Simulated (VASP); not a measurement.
# BH₂SeCl: screened Coulomb integrals of an active space by constrained RPA

BH₂SeCl, molecule in box, 5 atoms in the cell.

| Functional | Screened Coulomb integral, mean over all pairs of target states (eV) | Bare Coulomb integral, mean over all pairs (eV) | Screened exchange between different states, mean (eV) | Bare exchange between different states, mean (eV) | Time (s) |
|---|---|---|---|---|---|
| LDA | 6.43 | 8.94 | 0.76 | 1.32 | 373 |
| PBE | 6.44 | 8.96 | 0.74 | 1.30 | 378 |
| r2SCAN | 6.66 | 8.98 | 0.73 | 1.23 | 691 |
| PBE0 | 6.85 | 8.93 | 0.73 | 1.19 | 361 |
| HSE06 | 6.68 | 8.93 | 0.72 | 1.19 | 407 |

Limits: the molecule sits in a small periodic box, whose images bear on all the integrals, and no larger one was tried.

## Input of the first row

INCAR.step1:
```
ENCUT = 420
PREC = Accurate
ISMEAR = -1
SIGMA = 0.02
LASPH = True
EDIFF = 1E-7
GGA = CA
ALGO = Normal
NELM = 150
LWAVE = True
LCHARG = False
```

INCAR.step2, as INCAR.step1 but for:
```
- ALGO = Normal
- NELM = 150
+ ALGO = Exact
+ NELM = 1
+ NBANDS = 129
+ LOPTICS = True
```

INCAR.step3:
```
ENCUT = 420
PREC = Accurate
ISMEAR = -1
SIGMA = 0.02
LASPH = True
GGA = CA
ALGO = CRPA
NBANDS = 132
ENCUTGW = 90
PRECFOCK = Fast
LOCALIZED_BASIS = BLOCH
LWAVE = False
LCHARG = False
NCRPA_BANDS = 9 10
NTARGET_STATES = 9 10
```

KPOINTS:
```
k-points
0
Gamma
  1 1 1
```

POSCAR:
```
BH2SeCl
1.0
    9.0100000000      0.0000000000      0.0000000000
    0.0000000000      7.6900000000      0.0000000000
    0.0000000000      0.0000000000      5.4700000000
Cl B Se H
1 1 1 2
Direct
    0.2773085400      0.4683875200      0.4572669100
    0.4689400800      0.4613003900      0.4992961600
    0.5781409600      0.6751105400      0.5041407700
    0.5288956700      0.3248894600      0.5242321800
    0.7226914600      0.5912353800      0.5427330900
```

Commands (each step's output is kept before the next begins):
```
cat potpaw_LDA.64/Cl_GW/POTCAR potpaw_LDA.64/B_GW/POTCAR potpaw_LDA.64/Se_GW/POTCAR potpaw_LDA.64/H_GW/POTCAR > POTCAR
cp INCAR.step1 INCAR
mpirun -np 4 vasp_std > vasp.out
cp INCAR.step2 INCAR
mpirun -np 4 vasp_std > vasp.out
cp INCAR.step3 INCAR
mpirun -np 4 vasp_std > vasp.out
```

Changes of the last row against the first:
```
(all steps)
- GGA = CA
+ GGA = PE
+ LHFCALC = True
+ HFSCREEN = 0.2
- cat potpaw_LDA.64/Cl_GW/POTCAR potpaw_LDA.64/B_GW/POTCAR potpaw_LDA.64/Se_GW/POTCAR potpaw_LDA.64/H_GW/POTCAR > POTCAR
+ cat potpaw_PBE.64/Cl_GW/POTCAR potpaw_PBE.64/B_GW/POTCAR potpaw_PBE.64/Se_GW/POTCAR potpaw_PBE.64/H_GW/POTCAR > POTCAR
```

VASP 6.6.1 took 373 s on 4 cores (Intel Xeon Platinum 8488C (Sapphire Rapids)), a shared host.
